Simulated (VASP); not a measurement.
# Which face does Al expose?, part 3 of 4

How do surface energy, work function and relaxation of Al depend on the face?

VASP 6.6.1; r2SCAN; plane waves and PAW (Al).

So far. Step 4 (Surface relaxation, 7 atoms, face Al(111)): The run ended after 3 ionic steps, 0.003 eV below its first step, once the forces on the free atoms met EDIFFG = -0.03. Step 5 (Vacuum level and density of states, 7 atoms, face …): The vacuum level lies 4.11 eV above the Fermi level at the upper face; both faces agree, as the slab has next to no dipole.

**6. Surface relaxation, 7 atoms, face Al(100)**

INCAR reads:

```
SYSTEM = Al
PREC = Normal
ENCUT = 320
EDIFF = 1E-05
NELM = 120
ISMEAR = 1
SIGMA = 0.15
LREAL = .FALSE.
ALGO = Normal
METAGGA = R2SCAN
LASPH = .TRUE.
NBANDS = 17
LORBIT = 11
LWAVE = .FALSE.
LCHARG = .FALSE.
KPAR = 4
IBRION = 2
NSW = 40
ISIF = 2
EDIFFG = -0.03
POTIM = 0.4
MAXMIX = 40
```

POSCAR reads:

```
Al
1.0
    2.8199425949      0.0000000000      0.0000000000
    0.0000000000      2.8199425949      0.0000000000
    0.0000000000      0.0000000000     26.9640031884
Al
7
Direct
    0.0000000000      0.0000000000      0.2781486100
    0.5000000000      0.5000000000      0.3520990700
    0.0000000000      0.0000000000      0.4260495400
    0.5000000000      0.5000000000      0.5000000000
    0.0000000000      0.0000000000      0.5739504600
    0.5000000000      0.5000000000      0.6479009300
    0.0000000000      0.0000000000      0.7218513900
```

KPOINTS reads:

```
Automatic mesh
0
Gamma
11 11 1
0 0 0
```

PAW data sets: Al (PBE family, release 64).

The run is started by

```sh
> mpirun -np 4 vasp_std
```

Log:

```text
[... set-up lines as in an earlier step ...]
 entering main loop
       N       E                     dE             d eps       ncg     rms          rms(c)
DAV:   1     0.177561143309E+02    0.17756E+02   -0.54572E+03   714   0.624E+02
DAV:   2    -0.457899925120E+02   -0.63546E+02   -0.61290E+02  1009   0.121E+02
DAV:   3    -0.481055664327E+02   -0.23156E+01   -0.22454E+01   982   0.247E+01
DAV:   4    -0.481797185179E+02   -0.74152E-01   -0.74102E-01  1211   0.502E+00
DAV:   5    -0.481816993953E+02   -0.19809E-02   -0.19807E-02  1082   0.666E-01    0.848E+00
DAV:   6    -0.466113320944E+02    0.15704E+01   -0.99301E+00   865   0.115E+01    0.519E+00
DAV:   7    -0.465088419254E+02    0.10249E+00   -0.10915E+01   825   0.144E+01    0.349E+00
DAV:   8    -0.460068291448E+02    0.50201E+00   -0.27559E+00   932   0.668E+00    0.772E-01
DAV:   9    -0.460284200863E+02   -0.21591E-01   -0.14915E-01   917   0.207E+00    0.342E-01
DAV:  10    -0.460256002588E+02    0.28198E-02   -0.98345E-03   925   0.505E-01    0.402E-01
DAV:  11    -0.460267143630E+02   -0.11141E-02   -0.31951E-03   891   0.312E-01    0.172E-01
DAV:  12    -0.460270276222E+02   -0.31326E-03   -0.46806E-03   820   0.318E-01    0.675E-02
DAV:  13    -0.460272055923E+02   -0.17797E-03   -0.36482E-04   965   0.113E-01    0.416E-02
DAV:  14    -0.460277464328E+02   -0.54084E-03   -0.18097E-04   781   0.613E-02    0.229E-02
DAV:  15    -0.460282027921E+02   -0.45636E-03   -0.46927E-04   805   0.883E-02    0.233E-02
DAV:  16    -0.460284251962E+02   -0.22240E-03   -0.44283E-05   741   0.391E-02    0.145E-02
DAV:  17    -0.460285278580E+02   -0.10266E-03   -0.11770E-04   783   0.446E-02    0.183E-02
DAV:  18    -0.460285947295E+02   -0.66871E-04   -0.12152E-05   656   0.240E-02    0.130E-02
DAV:  19    -0.460287108165E+02   -0.11609E-03   -0.20989E-05   643   0.240E-02    0.838E-03
DAV:  20    -0.460287281263E+02   -0.17310E-04   -0.29677E-06   558   0.993E-03    0.635E-03
DAV:  21    -0.460287428445E+02   -0.14718E-04   -0.37794E-06   548   0.114E-02    0.358E-03
DAV:  22    -0.460287597798E+02   -0.16935E-04   -0.11237E-06   519   0.920E-03    0.158E-03
DAV:  23    -0.460287543482E+02    0.54316E-05   -0.74117E-07   516   0.928E-03
   1 F= -.46028754E+02 E0= -.46026031E+02  d E =-.460288E+02
 curvature:   0.00 expect dE= 0.000E+00 dE for cont linesearch  0.000E+00
 trial: gam= 0.00000 g(F)=  0.743E-03 g(S)=  0.000E+00 ort = 0.000E+00 (trialstep = 0.100E+01)
 search vector abs. value=  0.743E-03
 bond charge predicted
       N       E                     dE             d eps       ncg     rms          rms(c)
DAV:   1    -0.460294331837E+02   -0.67340E-03   -0.46008E-03   799   0.398E-01    0.377E-02
DAV:   2    -0.460294149064E+02    0.18277E-04   -0.54186E-04   788   0.130E-01    0.378E-02
DAV:   3    -0.460294009839E+02    0.13923E-04   -0.34161E-05   834   0.371E-02    0.169E-02
DAV:   4    -0.460294017298E+02   -0.74598E-06   -0.18317E-05   651   0.231E-02
   2 F= -.46029402E+02 E0= -.46026723E+02  d E =-.647382E-03
 trial-energy change:   -0.000647  1 .order   -0.000644   -0.000743   -0.000545
 step:   3.7601(harm=  3.7601)  dis= 0.01321  next Energy=   -46.030151 (dE=-0.140E-02)
 bond charge predicted
       N       E                     dE             d eps       ncg     rms          rms(c)
DAV:   1    -0.460304124583E+02   -0.10115E-02   -0.35180E-02   785   0.110E+00    0.101E-01
DAV:   2    -0.460301724800E+02    0.23998E-03   -0.25319E-03   758   0.298E-01    0.462E-02
DAV:   3    -0.460301818522E+02   -0.93722E-05   -0.13923E-04   935   0.710E-02    0.204E-02
DAV:   4    -0.460301852477E+02   -0.33955E-05   -0.55713E-06   495   0.156E-02
   3 F= -.46030185E+02 E0= -.46027673E+02  d E =-.143090E-02
 curvature:  -1.88 expect dE=-0.266E-04 dE for cont linesearch -0.101E-05
 trial: gam=-0.00787 g(F)=  0.141E-04 g(S)=  0.000E+00 ort = 0.200E-04 (trialstep = 0.155E+01)
 search vector abs. value=  0.139E-04
 reached required accuracy - stopping structural energy minimisation
```

Elapsed: 35 s, on 4 MPI ranks of AMD EPYC 7R13 (Zen 3), shared host; peak memory 0.58 GiB; 2.3 min of CPU time.

From OUTCAR (step 6):

```text
   k-points           NKPTS =     21   k-points in BZ     NKDIM =     21   number of bands    NBANDS=     17

   ENCUT  =  320.0 eV  23.52 Ry    4.85 a.u.   4.11  4.11 39.33*2*pi/ulx,y,z

   NELECT =      21.0000    total number of electrons

 E-fermi :   2.3708

 k-point     1 :       0.0000    0.0000    0.0000
  band No.  band energies     occupation
    ...
      4      -6.9393      2.00000
      5      -5.4135      2.00000
      6      -3.6340      2.00000
      7      -1.5232      2.00000
      8      -0.2037      2.00000
      9       2.6661     -0.01765
     10       4.7434     -0.00000
     11       6.1707      0.00000
     12       7.0754      0.00000
     13       7.1735      0.00000
    ...

  Total       -1.0662043     -1.0662043     -0.1325554      0.0000000      0.0000000     -0.0000000
  in kB       -7.9668401     -7.9668401     -0.9904742      0.0000000      0.0000000     -0.0000000
  external PRESSURE =      -5.6413848 kB  Pullay stress =       0.0000000 kB

 POSITION                                       TOTAL-FORCE (eV/Angst)
 -----------------------------------------------------------------------------------
      0.00000      0.00000      7.49920         0.000000     -0.000000     -0.003923
      1.40997      1.40997      9.48875        -0.000000      0.000000      0.010933
      0.00000      0.00000     11.50121         0.000000     -0.000000      0.006948
      1.40997      1.40997     13.48200         0.000000     -0.000000      0.000000
      0.00000      0.00000     15.46279        -0.000000     -0.000000     -0.006948
      1.40997      1.40997     17.47525        -0.000000      0.000000     -0.010933
      0.00000      0.00000     19.46481         0.000000     -0.000000      0.003923
 -----------------------------------------------------------------------------------
    total drift:                                0.000000     -0.000000     -0.000000

  FREE ENERGIE OF THE ION-ELECTRON SYSTEM (eV)
  ---------------------------------------------------
  free  energy   TOTEN  =       -46.0301852477 eV

  energy  without entropy=      -46.0226486573  energy(sigma->0) =      -46.02767305

[... 1 part as in an earlier step ...]

[... 15 further parts left out ...]
```

CONTCAR:

```
Al
   1.00000000000000
     2.8199425949000001    0.0000000000000000    0.0000000000000000
     0.0000000000000000    2.8199425949000001    0.0000000000000000
     0.0000000000000000    0.0000000000000000   26.9640031883999995
  Al
     7
Direct
     0.0000000000000000    0.0000000000000000    0.2781187747385468
     0.5000000000000000    0.5000000000000000    0.3519044658438042
     0.0000000000000000    0.0000000000000000    0.4265395024320447
     0.5000000000000000    0.5000000000000000    0.5000000000000000
     0.0000000000000000    0.0000000000000000    0.5734604975679553
     0.5000000000000000    0.5000000000000000    0.6480955341561957
     0.0000000000000000    0.0000000000000000    0.7218812252614532
```

The run keeps the 16 symmetry operations of its start, so it cannot find a distortion of lower symmetry.

Step by step:

```tsv
step	energy less that of the first step (eV)	largest force (eV/Å)
1	0.0000	0.0910
2	-0.0006	0.0681
3	-0.0014	0.0109
```

The atoms that moved most (Å):

```tsv
atom	dx	dy	dz	length
Al3	0.000	0.000	0.013	0.013
Al5	0.000	0.000	-0.013	0.013
Al2	0.000	0.000	-0.005	0.005
Al6	0.000	0.000	0.005	0.005
```

Final coordinates:

```xyz
7
Lattice="2.8199 0.0000 0.0000 0.0000 2.8199 0.0000 0.0000 0.0000 26.9640" Properties=species:S:1:pos:R:3
Al    0.0000    0.0000    7.4992
Al    1.4100    1.4100    9.4888
Al    0.0000    0.0000   11.5012
Al    1.4100    1.4100   13.4820
Al    0.0000    0.0000   15.4628
Al    1.4100    1.4100   17.4752
Al    0.0000    0.0000   19.4648
```

Numbers from this step:

* electronic cycles: 31
* free energy (TOTEN): -46.03 eV
* energy at zero smearing: -46.03 eV
* Fermi energy: 2.371 eV

The run ended after 3 ionic steps, 0.001 eV below its first step, once the forces on the free atoms met EDIFFG = -0.03.

**7. Vacuum level and density of states, 7 atoms, face Al(100)**

INCAR reads:

```
SYSTEM = Al
PREC = Normal
ENCUT = 320
EDIFF = 1E-06
NELM = 120
ISMEAR = 1
SIGMA = 0.15
LREAL = .FALSE.
ALGO = Normal
METAGGA = R2SCAN
LASPH = .TRUE.
NBANDS = 17
LORBIT = 11
LWAVE = .FALSE.
LCHARG = .TRUE.
KPAR = 4
IDIPOL = 3
LDIPOL = .TRUE.
DIPOL = 0.5 0.5 0.5
LVHAR = .TRUE.
LVACPOTAV = .TRUE.
NEDOS = 1500
```

POSCAR reads:

```
Al
1.0
    2.8199425949      0.0000000000      0.0000000000
    0.0000000000      2.8199425949      0.0000000000
    0.0000000000      0.0000000000     26.9640031884
Al
7
Direct
    0.0000000000      0.0000000000      0.2781187747
    0.5000000000      0.5000000000      0.3519044658
    0.0000000000      0.0000000000      0.4265395024
    0.5000000000      0.5000000000      0.5000000000
    0.0000000000      0.0000000000      0.5734604976
    0.5000000000      0.5000000000      0.6480955342
    0.0000000000      0.0000000000      0.7218812253
```

KPOINTS is that of step 6.

The run is started by

```sh
> mpirun -np 4 vasp_std
```

Log:

```text
[... set-up lines as in an earlier step ...]
 entering main loop
       N       E                     dE             d eps       ncg     rms          rms(c)
DAV:   1     0.177393367063E+02    0.17739E+02   -0.54567E+03   714   0.624E+02
DAV:   2    -0.457880105259E+02   -0.63527E+02   -0.61277E+02  1001   0.121E+02
DAV:   3    -0.481042511120E+02   -0.23162E+01   -0.22453E+01   982   0.247E+01
DAV:   4    -0.481803272746E+02   -0.76076E-01   -0.76022E-01  1195   0.510E+00
DAV:   5    -0.481825272638E+02   -0.22000E-02   -0.21998E-02  1073   0.700E-01    0.849E+00
DAV:   6    -0.466101771612E+02    0.15724E+01   -0.99227E+00   864   0.115E+01    0.517E+00
DAV:   7    -0.465081471151E+02    0.10203E+00   -0.10911E+01   819   0.144E+01    0.349E+00
DAV:   8    -0.460086039539E+02    0.49954E+00   -0.29008E+00   924   0.673E+00    0.778E-01
DAV:   9    -0.460299456370E+02   -0.21342E-01   -0.14702E-01   899   0.208E+00    0.349E-01
DAV:  10    -0.460270288990E+02    0.29167E-02   -0.98043E-03   933   0.508E-01    0.403E-01
DAV:  11    -0.460279348694E+02   -0.90597E-03   -0.24796E-03   898   0.289E-01    0.180E-01
DAV:  12    -0.460284673623E+02   -0.53249E-03   -0.38312E-03   818   0.289E-01    0.638E-02
DAV:  13    -0.460286253818E+02   -0.15802E-03   -0.33976E-04   939   0.105E-01    0.382E-02
DAV:  14    -0.460293346774E+02   -0.70930E-03   -0.37872E-04   781   0.797E-02    0.309E-02
DAV:  15    -0.460296335375E+02   -0.29886E-03   -0.22933E-04   825   0.643E-02    0.159E-02
DAV:  16    -0.460298822020E+02   -0.24866E-03   -0.67487E-05   810   0.383E-02    0.886E-03
DAV:  17    -0.460299545034E+02   -0.72301E-04   -0.45237E-05   807   0.268E-02    0.697E-03
DAV:  18    -0.460300820823E+02   -0.12758E-03   -0.26291E-05   814   0.224E-02    0.427E-03
DAV:  19    -0.460301133472E+02   -0.31265E-04   -0.43361E-06   714   0.129E-02    0.259E-03
DAV:  20    -0.460301708149E+02   -0.57468E-04   -0.11252E-05   727   0.163E-02    0.814E-04
DAV:  21    -0.460301845521E+02   -0.13737E-04   -0.63192E-07   610   0.822E-03    0.815E-04
DAV:  22    -0.460301872113E+02   -0.26591E-05   -0.31790E-07   551   0.428E-03    0.493E-04
DAV:  23    -0.460301858177E+02    0.13935E-05   -0.23750E-07   578   0.404E-03    0.140E-04
DAV:  24    -0.460301857022E+02    0.11552E-06   -0.60784E-08   476   0.265E-03
 [... a notice as in an earlier step ...]

   1 F= -.46030186E+02 E0= -.46027669E+02  d E =-.755045E-02
```

Run time: 32 s. Hardware: 4 MPI ranks; peak memory 0.55 GiB; 1.8 min of CPU time.

From OUTCAR (step 7):

```text
   NELECT =      21.0000    total number of electrons

 E-fermi :   2.3706

 k-point     1 :       0.0000    0.0000    0.0000
  band No.  band energies     occupation
    ...
      4      -6.9395      2.00000
      5      -5.4138      2.00000
      6      -3.6342      2.00000
      7      -1.5235      2.00000
      8      -0.2040      2.00000
      9       2.6660     -0.01764
     10       4.7433     -0.00000
     11       6.1863      0.00000
     12       7.1052      0.00000
     13       7.1955      0.00000
    ...

  Total       -1.0667015     -1.0667015     -0.1334679      0.0000000     -0.0000000     -0.0000000
  in kB       -7.9705553     -7.9705553     -0.9972923      0.0000000     -0.0000000     -0.0000000
  external PRESSURE =      -5.6461343 kB  Pullay stress =       0.0000000 kB

 POSITION                                       TOTAL-FORCE (eV/Angst)
 -----------------------------------------------------------------------------------
      0.00000      0.00000      7.49920         0.000000      0.000000     -0.003362
      1.40997      1.40997      9.48875        -0.000000     -0.000000      0.010666
      0.00000      0.00000     11.50121        -0.000000      0.000000      0.006630
      1.40997      1.40997     13.48200        -0.000000      0.000000     -0.000000
      0.00000      0.00000     15.46279         0.000000      0.000000     -0.006630
      1.40997      1.40997     17.47525        -0.000000     -0.000000     -0.010666
      0.00000      0.00000     19.46481        -0.000000     -0.000000      0.003362
 -----------------------------------------------------------------------------------
    total drift:                               -0.000000      0.000000     -0.000000

  FREE ENERGIE OF THE ION-ELECTRON SYSTEM (eV)
  ---------------------------------------------------
  free  energy   TOTEN  =       -46.0301857022 eV

  energy  without entropy=      -46.0226352499  energy(sigma->0) =      -46.02766888

 vacuum level on the upper side and lower side of the slab         6.645         6.645

[... 8 parts as in an earlier step ...]

[... 10 further parts left out ...]
```

This step gave:

* electronic cycles: 24
* vacuum levels: 6.645, 6.645 eV
* work functions of the upper and lower face: 4.274, 4.274 eV

The planar average of the electrostatic potential oscillates, so the rows of the table below give means over windows of 2.02 Å about each position, cut where the curve ends. Its maxima inside the range that stand out by 2 % of the span (Å: eV): 8.5: -2.39, 10.4: -2.28, 12.5: -2.41, 14.5: -2.41, 16.5: -2.28, 18.4: -2.39. Its minima: 7.5: -15.7, 9.4: -15.8, 11.5: -15.9, 13.5: -15.9, 15.5: -15.9, 17.5: -15.8, 19.4: -15.7.

Zero at the Fermi level. Table of planar average of the electrostatic potential by height; means over each step:

height (Å), planar average of the electrostatic potential (eV) and a bar from the least value:
```
     1.01        4.3 ##############################
     3.03        4.3 ##############################
     5.05        4.0 #############################
     7.07       -6.8 ####
     9.09       -8.4 
    11.11       -8.4 
    13.13       -8.5 
    15.15       -8.4 
    17.17       -8.4 
    19.19       -8.2 #
    21.21        2.8 ###########################
    23.23        4.3 ##############################
    25.25        4.3 ##############################
```

Density of states in the PAW spheres, an atom over height of the layer and energy from the Fermi level.

Values in states/eV, 22 rows by 7 columns, each cell a mean:
```
0.084 0.059 0.070 0.092 0.070 0.059 0.084
0.170 0.123 0.109 0.139 0.109 0.123 0.170
0.082 0.060 0.061 0.070 0.061 0.060 0.082
0.089 0.080 0.074 0.054 0.074 0.080 0.089
0.127 0.102 0.118 0.089 0.118 0.102 0.127
0.123 0.087 0.108 0.118 0.108 0.087 0.123
0.112 0.092 0.078 0.080 0.078 0.092 0.112
0.106 0.084 0.072 0.087 0.072 0.084 0.106
0.095 0.091 0.072 0.088 0.072 0.091 0.095
0.104 0.091 0.097 0.072 0.097 0.091 0.104
0.099 0.090 0.094 0.082 0.094 0.090 0.099
0.091 0.081 0.100 0.110 0.100 0.081 0.091
0.056 0.067 0.059 0.070 0.059 0.067 0.056
0.074 0.071 0.065 0.069 0.065 0.071 0.074
0.092 0.091 0.082 0.073 0.082 0.091 0.092
0.073 0.075 0.091 0.083 0.091 0.075 0.073
0.059 0.068 0.058 0.064 0.058 0.068 0.059
0.072 0.065 0.075 0.080 0.075 0.065 0.072
0.076 0.070 0.076 0.080 0.076 0.070 0.076
0.043 0.036 0.041 0.038 0.041 0.036 0.043
0.065 0.089 0.075 0.065 0.075 0.089 0.065
0.070 0.063 0.088 0.110 0.088 0.063 0.070
```
Columns: height of the layer (Å) from 7.5 to 19.5; rows upwards: energy from the Fermi level (eV) from -7.9 to 0.5.

Valence density in the ca plane at fractional y = 0.000, with atoms of Al within 0.2 Å of it. It is the smooth field of the valence electrons, not physical close to the nuclei.

Ten even steps from '0' (0.00 e/Å³) to '9' (0.22 e/Å³), each cell a mean:
```
87666885227976668852378766688522663100000000
98777898679987778986799877789877753100000000
98888899999988889999999888899999742100000000
99999899999999999999998899999999642100000000
99998899999999999999999889999999742100000000
98877899889988789998899877889988752100000000
87666897448976678964588766788644653100000000
87656784016876568840168765677401563100000000
```
Columns run along c (16.0 Å, from fractional 0.31 to 0.91 of the cell), rows up along a (2.8 Å). Atoms in or near the plane, at fractional coordinates: Al at (0.43, 0.00), Al at (0.57, 0.00), Al at (0.72, 0.00).

The map of layer states is cut here 0.5 eV above the Fermi level, so it leaves out the states above that.

The vacuum level lies 4.27 eV above the Fermi level at the upper face; both faces agree, as the slab has next to no dipole.

The program found no field-free point at its default tolerance, but its printed level agrees with the flat part of the planar average.

On this mesh the fine structure of the density of states is sampling noise, and high empty states may be cut by the number of bands.

[end of part 3 of 4]

[Lines on the potential files, build, host, timing and source positions are cut from VASP's logs without a mark.]

[Logs are printed without paths, hosts, clocks, repeated set-up lines and the standing remarks that a program may print on its own settings, such as how far it seeks lower states.]

[Hosts, paths, dates, database ids (printed as entryN), source tags and the programs' standing remarks are cut or masked in the printed files.]

[Runs that stopped without an error message from VASP are left out.]

[In band tables of VASP the shares of atoms and orbitals are scaled to a sum of 1 inside the atoms' spheres.]
